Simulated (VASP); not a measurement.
Method: LDA (Ceperley-Alder, Perdew-Zunger), VASP's LDA PAW potentials (set 64) (plane waves; VASP 6.6.1).

VASP input:

**INCAR**
```
# general
SYSTEM  = SrPt5
PREC    = Accurate
ENCUT   = 300
LREAL   = .False.
LASPH   = .True.   # aspherical one-centre terms

# electronic loop
EDIFF   = 1E-6
NELM    = 100   # most electronic steps
ALGO    = Normal   # blocked Davidson
LMAXMIX = 6

# smearing
ISMEAR  = 0   # Gaussian
SIGMA   = 0.1

# ions
ISIF    = 2   # forces and stress, cell fixed

# output
LWAVE   = .False.
LCHARG  = .False.
```

### KPOINTS
```
Automatic mesh
0
Gamma
5 5 5
0 0 0
```

File POSCAR:
```
SrPt5
10.8879080
  0.5000000000   0.0000000000   0.0000000000
 -0.2500000000   0.4330126595   0.0000000000
  0.0000000000   0.0000000000   0.4042986954
Pt Sr
5 1
Cartesian
  0.2500000000   0.0000000000   0.2021493477
  0.1250000000   0.2165063298   0.2021493477
 -0.1250000000   0.2165063298   0.2021493477
 -0.0000002500   0.2886752507   0.0000000000
  0.2500002500   0.1443374088   0.0000000000
  0.0000000000   0.0000000000   0.0000000000
```

POTCAR, in this order: Pt Sr_sv (LDA.64 set). Program: vasp_std.

What VASP printed:

File OUTCAR:
```
 ion  position               nearest neighbor table
   1  0.500  0.000  0.500-   4 2.70   5 2.70   4 2.70   5 2.70   2 2.72   3 2.72   2 2.72   3 2.72
                             6 3.50   6 3.50   6 3.50   6 3.50
   2  0.500  0.500  0.500-   4 2.70   5 2.70   4 2.70   5 2.70   1 2.72   1 2.72   3 2.72   3 2.72
                             6 3.50   6 3.50   6 3.50   6 3.50
   3  0.000  0.500  0.500-   4 2.70   5 2.70   4 2.70   5 2.70   1 2.72   1 2.72   2 2.72   2 2.72
                             6 3.50   6 3.50   6 3.50   6 3.50
   4  0.333  0.667  0.000-   1 2.70   1 2.70   3 2.70   3 2.70   2 2.70   2 2.70   5 3.14   6 3.14
                             5 3.14   6 3.14   6 3.14   5 3.14
   5  0.667  0.333  0.000-   1 2.70   1 2.70   3 2.70   3 2.70   2 2.70   2 2.70   4 3.14   6 3.14
                             4 3.14   6 3.14   6 3.14   4 3.14
   6  0.000  0.000  0.000-   4 3.14   5 3.14   4 3.14   5 3.14   5 3.14   4 3.14   2 3.50   3 3.50
                             3 3.50   2 3.50   3 3.50   3 3.50   2 3.50   2 3.50   1 3.50   1 3.50
  LATTYP: Found a hexagonal cell.
 ALAT       =     5.4439540000
 C/A-ratio  =     0.8085973908
 Subroutine PRICEL returns:
 Original cell was already a primitive cell.
 Subroutine GETGRP returns: Found 24 space group operations
The static configuration has the point symmetry D_6h.
The dynamic configuration has the point symmetry D_6h.
 Subroutine INISYM returns: Found 24 space group operations
 Subroutine IBZKPT returns following result:
 Found     15 irreducible k-points:

 Following reciprocal coordinates:
            Coordinates               Weight
  0.000000  0.000000  0.000000      1.000000
  0.200000 -0.000000  0.000000      6.000000
  0.400000 -0.000000  0.000000      6.000000
  0.200000  0.200000  0.000000      6.000000
  0.400000  0.200000  0.000000      6.000000
  0.000000  0.000000  0.200000      2.000000
  0.200000 -0.000000  0.200000     12.000000
  0.400000 -0.000000  0.200000     12.000000
  0.200000  0.200000  0.200000     12.000000
  0.400000  0.200000  0.200000     12.000000
  0.000000  0.000000  0.400000      2.000000
  0.200000 -0.000000  0.400000     12.000000
  0.400000 -0.000000  0.400000     12.000000
  0.200000  0.200000  0.400000     12.000000
  0.400000  0.200000  0.400000     12.000000
   k-points           NKPTS =     15   k-points in BZ     NKDIM =     15   number of bands    NBANDS=     36
   number of dos      NEDOS =    301   number of ions     NIONS =      6
   total plane-waves  NPLWV =  28672
   dimension x,y,z NGX =    32 NGY =   32 NGZ =   28
   dimension x,y,z NGXF=    64 NGYF=   64 NGZF=   56
   ions per type =               5   1
   PREC   = accura    normal or accurate (medium, high low for compatibility)
   ISTART =      0    job   : 0-new  1-cont  2-samecut
   ICHARG =      2    charge: 1-file 2-atom 10-const
   ISPIN  =      1    spin polarized calculation?
   LNONCOLLINEAR =      F non collinear calculations
   LSORBIT =      F    spin-orbit coupling
   INIWAV =      1    electr: 0-lowe 1-rand  2-diag
   ENCUT  =  300.0 eV  22.05 Ry    4.70 a.u.   7.69  7.69  6.22*2*pi/ulx,y,z
   NELM   =    100;   NELMIN=  2; NELMDL= -5     # of ELM steps
   EDIFF  = 0.1E-05   stopping-criterion for ELM
   LREAL  =      F    real-space projection
   NLSPLINE    = F    spline interpolate recip. space projectors
   LMAXMIX     =    6 max onsite mixed and CHGCAR
   VOSKOWN=      0    Vosko Wilk Nusair interpolation
   EDIFFG = 0.1E-04   stopping-criterion for IOM
   NSW    =      0    number of steps for IOM
   NBLOCK =      1;   KBLOCK =      1    inner block; outer block
   IBRION =     -1    ionic relax: 0-MD 1-quasi-New 2-CG
   NFREE  =      0    steps in history (QN), initial steepest desc. (CG)
   ISIF   =      2    stress and relaxation
   ISYM   =      2    0-nonsym 1-usesym 2-fastsym
   TEIN   =    0.0    initial temperature
   TEBEG  =    0.0;   TEEND  =   0.0 temperature during run
   SMASS  =  -3.00    Nose mass-parameter (am)
   PSTRESS=    0.0 pullay stress
   NELECT =      60.0000    total number of electrons
   EFERMI =   0.00;   METHOD = LEGACY
...
```

OSZICAR:
```
       N       E                     dE             d eps       ncg     rms          rms(c)
DAV:   1     0.252284258342E+03    0.25228E+03   -0.22074E+04  1080   0.103E+03
DAV:   2    -0.333061811207E+02   -0.28559E+03   -0.27353E+03  1252   0.261E+02
DAV:   3    -0.452843789980E+02   -0.11978E+02   -0.11732E+02  1444   0.477E+01
DAV:   4    -0.456387583889E+02   -0.35438E+00   -0.35327E+00  1528   0.733E+00
DAV:   5    -0.456444042423E+02   -0.56459E-02   -0.56454E-02  1336   0.955E-01    0.368E+01
DAV:   6    -0.426604285966E+02    0.29840E+01   -0.13309E+01  1192   0.204E+01    0.142E+01
DAV:   7    -0.426518295989E+02    0.85990E-02   -0.31222E+00  1180   0.126E+01    0.810E+00
DAV:   8    -0.424152492103E+02    0.23658E+00   -0.13784E+00  1144   0.937E+00    0.446E+00
DAV:   9    -0.423808633750E+02    0.34386E-01   -0.10031E-01  1208   0.224E+00    0.558E-01
DAV:  10    -0.423808161634E+02    0.47212E-04   -0.72345E-03  1328   0.465E-01    0.213E-01
DAV:  11    -0.423808291065E+02   -0.12943E-04   -0.75920E-04  1368   0.204E-01    0.624E-02
DAV:  12    -0.423808105312E+02    0.18575E-04   -0.15307E-04  1224   0.981E-02    0.211E-02
DAV:  13    -0.423808107542E+02   -0.22300E-06   -0.75590E-06  1284   0.183E-02
   1 F= -.42380811E+02 E0= -.42368685E+02  d E =-.242524E-01
```

OUTCAR:
```
------------------------ aborting loop because EDIFF is reached ----------------------------------------
  FORCE on cell =-STRESS in cart. coord.  units (eV):
  Direction    XX          YY          ZZ          XY          YZ          ZX
  --------------------------------------------------------------------------------------
  Total       -5.1218068     -5.1218058     -8.5759550      0.0000000      0.0000000      0.0000000
  in kB      -72.6319172    -72.6319030   -121.6149062      0.0000000      0.0000000      0.0000000
  external PRESSURE =     -88.9595755 kB  Pullay stress =       0.0000000 kB
  volume of cell :      112.98
      direct lattice vectors                 reciprocal lattice vectors
     5.443954000  0.000000000  0.000000000     0.183690016  0.106053491  0.000000000
    -2.721977000  4.714602000  0.000000000     0.000000000  0.212106982  0.000000000
     0.000000000  0.000000000  4.401967000     0.000000000  0.000000000  0.227171171
 POSITION                                       TOTAL-FORCE (eV/Angst)
 -----------------------------------------------------------------------------------
      2.72198      0.00000      2.20098        -0.000000      0.000000      0.000000
      1.36099      2.35730      2.20098         0.000000      0.000000      0.000000
     -1.36099      2.35730      2.20098        -0.000000      0.000000      0.000000
     -0.00000      3.14307      0.00000         0.000000      0.000000      0.000000
      2.72198      1.57153      0.00000        -0.000000     -0.000000      0.000000
      0.00000      0.00000      0.00000         0.000000      0.000000      0.000000
 -----------------------------------------------------------------------------------
    total drift:                               -0.000000     -0.000000      0.000000
  FREE ENERGIE OF THE ION-ELECTRON SYSTEM (eV)
  ---------------------------------------------------
  free  energy   TOTEN  =       -42.3808107542 eV

  energy  without entropy=      -42.3565583815  energy(sigma->0) =      -42.36868457
```
(Selected blocks of OUTCAR.)

At this cut-off the stress carries a Pulay error, which pulls relaxed volumes low.

The structure comes from a measured SrPt5 entry (P6/mmm) of the Crystallography Open Database, whose conditions weren't checked. The cell was scaled from that entry, so its lattice constants and the stress aren't those of the measured cell. It was not relaxed at this level.
